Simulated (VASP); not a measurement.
Input:

```xyz
3
Lattice="0.0000 2.9475 2.9475 2.9475 0.0000 2.9475 2.9475 2.9475 0.0000" Properties=species:S:1:pos:R:3 pbc="T T T"
Pb     2.9475     2.9475     0.0000
F      1.4737     1.4737     1.4737
F      4.4212     4.4212     4.4212
```

Calculation: PBEsol GGA, VASP's PBE PAW potentials (set 64) (plane waves; VASP). Settings: 600 eV cut-off, 6×6×6 Γ-centred mesh, Gaussian smearing of 0.050 eV, potentials Pb_d F.

Unless said otherwise, spin-orbit coupling is left out, though it shifts the bands of the heavy elements here.

Each row applies one change to this cell, which was relaxed at other settings and keeps the small stress of the first row; at a fixed cut-off the stress holds a Pulay part, so it need not integrate to ΔE exactly. Stress is in GPa, positive when the cell is compressed; gaps are those on the k-mesh, and 0.00 means metallic.

```json
[
 {"change": "none", "ΔE (meV/atom)": "0.0", "σxx": "-0.07", "σyy": "-0.07", "σzz": "-0.07", "largest shear component, with its sign (GPa)": "0.00", "largest force (eV/Å)": "0.000", "gap (eV)": "4.32"},
 {"change": "isotropic strain of +3.0 %", "ΔE (meV/atom)": "27.5", "σxx": "-5.60", "σyy": "-5.60", "σzz": "-5.60", "largest shear component, with its sign (GPa)": "0.00", "largest force (eV/Å)": "0.000", "gap (eV)": "4.29"},
 {"change": "biaxial strain of -3.0 % in the xy plane", "ΔE (meV/atom)": "19.2", "σxx": "5.82", "σyy": "5.82", "σzz": "4.28", "largest shear component, with its sign (GPa)": "0.00", "largest force (eV/Å)": "0.000", "gap (eV)": "4.20"},
 {"change": "shear strain γ_yz = -3.0 %", "ΔE (meV/atom)": "1.6", "σxx": "0.02", "σyy": "0.01", "σzz": "0.01", "largest shear component, with its sign (GPa)": "1.02", "largest force (eV/Å)": "0.085", "gap (eV)": "4.29"},
 {"change": "isotropic strain of -1.0 %", "ΔE (meV/atom)": "4.6", "σxx": "2.41", "σyy": "2.41", "σzz": "2.41", "largest shear component, with its sign (GPa)": "0.00", "largest force (eV/Å)": "0.000", "gap (eV)": "4.32"},
 {"change": "shear strain γ_yz = -4.0 % with the ions relaxed", "ΔE (meV/atom)": "1.9", "σxx": "-0.02", "σyy": "-0.06", "σzz": "-0.06", "largest shear component, with its sign (GPa)": "0.90", "largest force (eV/Å)": "0.000", "gap (eV)": "4.30"},
 {"change": "biaxial strain of -1.0 % in the xz plane", "ΔE (meV/atom)": "2.3", "σxx": "1.72", "σyy": "1.19", "σzz": "1.72", "largest shear component, with its sign (GPa)": "0.00", "largest force (eV/Å)": "0.000", "gap (eV)": "4.30"},
 {"change": "uniaxial strain of +0.5 % along y", "ΔE (meV/atom)": "0.0", "σxx": "-0.37", "σyy": "-0.64", "σzz": "-0.37", "largest shear component, with its sign (GPa)": "0.00", "largest force (eV/Å)": "0.000", "gap (eV)": "4.32"},
 {"change": "isotropic strain of +1.5 %", "ΔE (meV/atom)": "6.7", "σxx": "-3.17", "σyy": "-3.17", "σzz": "-3.17", "largest shear component, with its sign (GPa)": "0.00", "largest force (eV/Å)": "0.000", "gap (eV)": "4.32"}
]
```

Failed runs are left out, and for metals the shear rows, which the mesh's noise covers.

The compound is PbF2 in the fluorite structure, the β form.
